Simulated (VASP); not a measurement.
# Si (I4_1/amd) in VASP: further runs

Si is run at these levels: PBE, HSE06; tasks: single point.

All numbers are computed with VASP 6.6.1; they aren't measurements. Logs are shortened: lines on timing, memory, paths and dates and some standing lists are left out, and cuts for length are marked.

### 1 The cell of the first run

Symmetry: I4_1/amd, No. 141, tetragonal system. Conventional cell: a = 3.773 Å, b = 3.773 Å, c = 5.524 Å, α = 90.00°, β = 90.00°, γ = 90.00°. Si (site symmetry -4m2) has 4 Si at 2.34 Å within 3.1 Å.

### 2 Single point, PBE (epitaxial xy strain -2.0%)

INCAR

```
PREC = Accurate
ENCUT = 520
EDIFF = 1E-6
ISMEAR = 0
SIGMA = 0.01
LREAL = F
LASPH = T
NELM = 100
ALGO = Normal
ISIF = 2
LWAVE = F
LCHARG = F
GGA = PE
NBANDS = 11
```

KPOINTS

```
Automatic mesh
0
Gamma
  4 4 4
```

POSCAR

```
Si
1.0
    0.0000000000      2.6676765177      2.7620476182
    2.6676765177      0.0000000000      2.7620476182
    2.6676765177      2.6676765177      0.0000000000
Si
2
Direct
    0.0000000000      0.0000000000      0.0000000000
    0.2500000000      0.2500000000      0.2500000000
```

Potentials or basis: VASP PAW PBE potentials, release 64 (Si).

On the command line:

```console
$ cat potpaw_PBE.64/Si/POTCAR > POTCAR
$ mpirun -np 1 vasp_std > vasp.out
```

OUTCAR:

```text
PREC = Accurate
   ENCUT = 520
   EDIFF = 1E-6
   ISMEAR = 0
   LREAL = F
   LASPH = T
   NELM = 100
   ISIF = 2
   GGA = PE

 ion  position               nearest neighbor table
   1  0.000  0.000  0.000-   2 2.34   2 2.34   2 2.34   2 2.34
   2  0.250  0.250  0.250-   1 2.34   1 2.34   1 2.34   1 2.34

  LATTYP: Found a body centered tetragonal cell.
 ALAT       =     3.7726643114
 C/A-ratio  =     1.4642424506

  Lattice vectors:

 A1 = (  -2.6676765177,   0.0000000000,   2.7620476182)
 A2 = (   2.6676765177,   0.0000000000,   2.7620476182)
 A3 = (   0.0000000000,   2.6676765177,  -2.7620476182)

Analysis of symmetry for initial positions (statically):
=====================================================================
 Subroutine PRICEL returns:
 Original cell was already a primitive cell.

 Routine SETGRP: Setting up the symmetry group for a
 body centered tetragonal supercell.

 Subroutine GETGRP returns: Found 16 space group operations
 (whereof  8 operations were pure point group operations)
 out of a pool of 16 trial point group operations.

The static configuration has the point symmetry D_2d.
 The point group associated with its full space group is D_4h.

Analysis of symmetry for dynamics (positions and initial velocities):
=====================================================================
 Subroutine PRICEL returns:
 Original cell was already a primitive cell.

 Routine SETGRP: Setting up the symmetry group for a
 body centered tetragonal supercell.

 Subroutine GETGRP returns: Found 16 space group operations
 (whereof  8 operations were pure point group operations)
 out of a pool of 16 trial point group operations.

The dynamic configuration has the point symmetry D_2d.
 The point group associated with its full space group is D_4h.

 Subroutine INISYM returns: Found 16 space group operations
 (whereof  8 operations are pure point group operations),
 and found     1 'primitive' translations

----------------------------------------------------------------------------------------

                                     Primitive cell

  volume of cell :      39.3122

  direct lattice vectors                    reciprocal lattice vectors
     0.000000000  2.667676518  2.762047618    -0.187429022  0.187429022  0.181025119
     2.667676518  0.000000000  2.762047618     0.187429022 -0.187429022  0.181025119
     2.667676518  2.667676518  0.000000000     0.187429022  0.187429022 -0.181025119

  length of vectors
     3.839974616  3.839974616  3.772664311     0.320981885  0.320981885  0.320981885

  position of ions in fractional coordinates (direct lattice)
     0.000000000  0.000000000  0.000000000
     0.250000000  0.250000000  0.250000000

  ion indices of the primitive-cell ions
   primitive index   ion index
                 1           1
                 2           2

----------------------------------------------------------------------------------------

 KPOINTS: Automatic mesh

Automatic generation of k-mesh.
 Grid dimensions read from file:
 generate k-points for:    4    4    4

 Generating k-lattice:

  Cartesian coordinates                     Fractional coordinates (reciprocal lattice)
    -0.046857255  0.046857255  0.045256280     0.250000000  0.000000000  0.000000000
     0.046857255 -0.046857255  0.045256280     0.000000000  0.250000000  0.000000000
     0.046857255  0.046857255 -0.045256280    -0.000000000 -0.000000000  0.250000000

  Length of vectors
     0.080245471  0.080245471  0.080245471

  Shift w.r.t. Gamma in fractional coordinates (k-lattice)
     0.000000000  0.000000000  0.000000000

 Subroutine IBZKPT returns following result:
 ===========================================

 Found     13 irreducible k-points:

 Following reciprocal coordinates:
            Coordinates               Weight
  0.000000  0.000000  0.000000      1.000000
  0.250000  0.000000  0.000000      8.000000
  0.500000  0.000000  0.000000      4.000000
  0.250000  0.250000  0.000000      2.000000
  0.500000  0.250000  0.000000      8.000000
 -0.250000  0.250000  0.000000      4.000000
  0.500000  0.500000  0.000000      1.000000
  0.250000  0.000000  0.250000      4.000000
  0.500000  0.000000  0.250000     16.000000
 -0.250000 -0.000000  0.250000      8.000000
 -0.250000  0.500000  0.250000      4.000000
  0.500000  0.000000  0.500000      2.000000
 -0.250000  0.250000  0.500000      2.000000
   k-points           NKPTS =     13   k-points in BZ     NKDIM =     13   number of bands    NBANDS=     11
   number of dos      NEDOS =    301   number of ions     NIONS =      2
   total plane-waves  NPLWV =  25200
   dimension x,y,z NGX =    30 NGY =   30 NGZ =   28
   dimension x,y,z NGXF=    60 NGYF=   60 NGZF=   56
   ions per type =               2
   NGX,Y,Z   is equivalent  to a cutoff of  12.99, 12.99, 12.34 a.u.
   NGXF,Y,Z  is equivalent  to a cutoff of  25.98, 25.98, 24.68 a.u.
 SYSTEM =  unknown system
   PREC   = accura    normal or accurate (medium, high low for compatibility)
   ISTART =      0    job   : 0-new  1-cont  2-samecut
   ICHARG =      2    charge: 1-file 2-atom 10-const
   ISPIN  =      1    spin polarized calculation?
   LNONCOLLINEAR =      F non collinear calculations
   LSORBIT =      F    spin-orbit coupling
   LASPH  =      T    aspherical Exc in radial PAW
   ENCUT  =  520.0 eV  38.22 Ry    6.18 a.u.   7.14  7.14  7.01*2*pi/ulx,y,z
   NELM   =    100;   NELMIN=  2; NELMDL= -5     # of ELM steps
   EDIFF  = 0.1E-05   stopping-criterion for ELM
   LREAL  =      F    real-space projection
   EDIFFG = 0.1E-04   stopping-criterion for IOM
   NSW    =      0    number of steps for IOM
   IBRION =     -1    ionic relax: 0-MD 1-quasi-New 2-CG
   NFREE  =      0    steps in history (QN), initial steepest desc. (CG)
   ISIF   =      2    stress and relaxation
   ISYM   =      2    0-nonsym 1-usesym 2-fastsym
   POTIM  = 0.5000    time-step for ionic-motion
   TEBEG  =    0.0;   TEEND  =   0.0 temperature during run
   PSTRESS=    0.0 pullay stress
   NELECT =       8.0000    total number of electrons
   NUPDOWN=      -1.0000    fix difference up-down
   EMIN   =  10.00;   EMAX   =-10.00  energy-range for DOS
   EFERMI =   0.00;   METHOD = LEGACY
   ISMEAR =     0;   SIGMA  =   0.01  broadening in eV -4-tet -1-fermi 0-gaus
   EFERMI_NEDOS =   21; number of points for ismear=-14 and -15
   IALGO  =     38    algorithm
   IMIX   =      4    mixing-type and parameters
     AMIX     =   0.40;   BMIX     =  1.00
     AMIX_MAG =   1.60;   BMIX_MAG =  1.00
  volume/ion in A,a.u.               =      19.66       132.65
  Fermi-wavevector in a.u.,A,eV,Ry     =   0.962932  1.819678 12.615842  0.927238
  Thomas-Fermi vector in A             =   2.092434
   LORBIT       =      0    0 simple, 1 ext, 2 COOP (PROOUT), +10 PAW based schemes
   GGA     = PE    functional components
   LHFCALC =     F    Hartree Fock is set to
   AEXX    =    0.0000 exact exchange contribution
   IVDW    =     0    specifies the selected vdW correction
   LEPSILON=     F    determine dielectric tensor
   LRPA    =     F    only Hartree local field effects (RPA)
 non-spin polarized calculation
 Gauss-broadening in eV      SIGMA  =   0.01
  energy-cutoff  :      520.00
  volume of cell :       39.31
 maximum number of plane-waves:      1074
 NGX is ok and might be reduce to    30
   NGX = 15   NGY = 15   NGZ = 13

 number of electron       8.0000000 magnetization

 Free energy of the ion-electron system (eV)
  ---------------------------------------------------
  ext. energy  EPLUGINS =         0.00000000
  ---------------------------------------------------
  free energy    TOTEN  =       -10.63089999 eV

  energy without entropy =      -10.63089999  energy(sigma->0) =      -10.63089999

 E-fermi :   6.1888     XC(G=0):  -9.4565

 val. band max:        6.1459251159   @ k =   0.0000   0.0000   0.0000
 cond. band min:       6.6236201156   @ k =   0.5000   0.0000   0.5000
 fundamental gap:      0.4776949997
 Fermi energy:         6.1887848680

 k-point     1 :       0.0000    0.0000    0.0000
  band No.  band energies     occupation
      1      -6.0345      2.00000
      2       5.8889      2.00000
      3       6.1459      2.00000
      4       6.1459      2.00000
      5       8.5779      0.00000
      6       8.5779      0.00000
      7       8.7020      0.00000
      8       9.6308      0.00000
      9      13.4377      0.00000
     10      14.0900      0.00000
     11      14.0906      0.00000

 k-point     2 :       0.2500    0.0000    0.0000
  band No.  band energies     occupation
      1      -5.2204      2.00000
      2       2.0944      2.00000
      3       5.1535      2.00000
      4       5.4197      2.00000
      5       8.1123      0.00000
      6       9.5378      0.00000
      7       9.6137      0.00000
      8      13.0057      0.00000
      9      13.2837      0.00000
     10      13.3222      0.00000
     11      15.1368      0.00000

 k-point     3 :       0.5000    0.0000    0.0000
  band No.  band energies     occupation
      1      -3.6510      2.00000
      2      -1.0043      2.00000
      3       4.6703      2.00000
      4       5.0157      2.00000
      5       7.6050      0.00000
      6       9.2903      0.00000
      7       9.5089      0.00000
      8      13.8096      0.00000
      9      16.4576      0.00000
     10      16.8046      0.00000
     11      17.2977      0.00000
[... 113 lines left out ...]
 k-point    12 :       0.5000    0.0000    0.5000
  band No.  band energies     occupation
      1      -1.7475      2.00000
      2      -1.7475      2.00000
      3       3.0664      2.00000
      4       3.0664      2.00000
      5       6.6236      0.00000
      6       6.6236      0.00000
      7      16.1038      0.00000
      8      16.1038      0.00000
      9      17.3228      0.00000
     10      17.3228      0.00000
     11      18.3532      0.00000

 k-point    13 :      -0.2500    0.2500    0.5000
  band No.  band energies     occupation
      1      -1.5945      2.00000
      2      -1.5945      2.00000
      3       2.1285      2.00000
      4       2.1285      2.00000
      5      10.0478      0.00000
      6      10.0478      0.00000
      7      10.7951      0.00000
      8      10.7951      0.00000
      9      17.1922      0.00000
     10      17.1922      0.00000
     11      19.6852      0.00000

------------------------ aborting loop because EDIFF is reached ----------------------------------------

  FORCE on cell =-STRESS in cart. coord.  units (eV):
  Direction    XX          YY          ZZ          XY          YZ          ZX
  --------------------------------------------------------------------------------------
  -------------------------------------------------------------------------------------
  Total        1.3837093      1.3837093      0.5093265      0.0000000      0.0000000      0.0000000
  in kB       56.3933588     56.3933588     20.7577061      0.0000000      0.0000000      0.0000000
  external PRESSURE =      44.5148079 kB  Pullay stress =       0.0000000 kB

 VOLUME and BASIS-vectors are now :
 -----------------------------------------------------------------------------
  energy-cutoff  :      520.00
  volume of cell :       39.31
      direct lattice vectors                 reciprocal lattice vectors
     0.000000000  2.667676518  2.762047618    -0.187429022  0.187429022  0.181025119
     2.667676518  0.000000000  2.762047618     0.187429022 -0.187429022  0.181025119
     2.667676518  2.667676518  0.000000000     0.187429022  0.187429022 -0.181025119

 POSITION                                       TOTAL-FORCE (eV/Angst)
 -----------------------------------------------------------------------------------
      0.00000      0.00000      0.00000        -0.000000     -0.000000     -0.000000
      1.33384      1.33384      1.38102         0.000000      0.000000      0.000000
 -----------------------------------------------------------------------------------
    total drift:                               -0.000000     -0.000000     -0.000000

  FREE ENERGIE OF THE ION-ELECTRON SYSTEM (eV)
  ---------------------------------------------------
  free  energy   TOTEN  =       -10.6308999900 eV

  energy  without entropy=      -10.6308999900  energy(sigma->0) =      -10.63089999
```

Run time: 4.7 s. Hardware: 1 thread of Intel Xeon Platinum 8375C at 2.90GHz (Ice Lake), shared host; peak memory 0.15 GiB.

What came out:

* Free energy: -10.6309 eV
* Pressure: 4.5 GPa
* Band gap on the k mesh: 0.48 eV, indirect (least direct gap 2.43 eV)

Stress tensor (GPa, compression positive):
```
5.64 0.00 0.00
0.00 5.64 0.00
0.00 0.00 2.08
```

Caveat: the k points lie up to 0.50 Å⁻¹ apart; the cell differs from its parent crystal (epitaxial xy strain -2.0%). A k mesh can miss the band edges.

(Continued in part 2 of 2.)
